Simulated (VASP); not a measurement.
An input for the unnamed code (written as the equivalent of a VASP run, and not itself run):

Unnamed-code input:
```yaml
crystal:
  lattice:
    - [0.0000000, 3.0772614, 3.0772614]
    - [3.0772614, 0.0000000, 3.0772614]
    - [3.0772614, 3.0772614, 0.0000000]
  atoms:
    - { symbol: Sn, position: [0.0000000, 0.0000000, 0.0000000] }
    - { symbol: Sn, position: [0.2500000, 0.2500000, 0.2500000] }
kpoints:
  mp_grid: { grid: [8, 8, 8] }
hamiltonian:
  xc: lda
  pseudopotentials: { kind: paw }
scf:
  occupations: { method: gaussian, width: 0.05 }
  max_iter: 100
relax:
  max_steps: 40
  f_tol: 0.02
  cell: { p_target: 10 }
output: { forces: true, stress: true, eigenvalues: true }
```

Question: Translate this input to VASP (INCAR, KPOINTS, POSCAR, choice of POTCAR).

Answer: This is not unique; one that fits is 
INCAR:
```
# general
SYSTEM =Sn
PREC   =Accurate
ENCUT  =500
LREAL  =.FALSE.   # projection in real space or not
LASPH  =.TRUE.

# electronic loop
EDIFF  =1E-6
NELM   =100   # most electronic steps
ALGO   =Normal
LMAXMIX=4

# smearing
ISMEAR =0   # Gaussian
SIGMA  =0.05

# ions
IBRION =2
NSW    =40
ISIF   =3
EDIFFG =-0.02
PSTRESS=100

# output
LWAVE  =.FALSE.
LCHARG =.FALSE.
```

POSCAR:
```
Sn
1
   -0.0000000000     3.0772613853     3.0772613853
    3.0772613853    -0.0000000000     3.0772613853
    3.0772613853     3.0772613853     0.0000000000
Sn
2
Direct
  0.0000000000   0.0000000000   0.0000000000
  0.2500000000   0.2500000000   0.2500000000
```

File KPOINTS:
```
Automatic mesh
0
Gamma
8 8 8
0 0 0
```

POTCAR, in this order: Sn_d (LDA.64 set). Program: vasp_std.

What does not carry over: each code has its own PAW files, so the cut-off isn't converted (ENCUT is set for VASP's; basis.ecutwfc is left out, and the unnamed code then takes the one that its files recommend); the unnamed code stops its SCF on the density residual and VASP on the energy change (EDIFF); the unnamed code's lda is the Perdew-Wang form, while the LDA potentials of VASP carry Perdew-Zunger's.

The compound is Sn in the diamond structure, grey tin, stable below 13 °C at ambient pressure. It was relaxed first under an external pressure of 10 GPa, where this structure is hypothetical: real tin turns into denser, metallic phases under pressure.
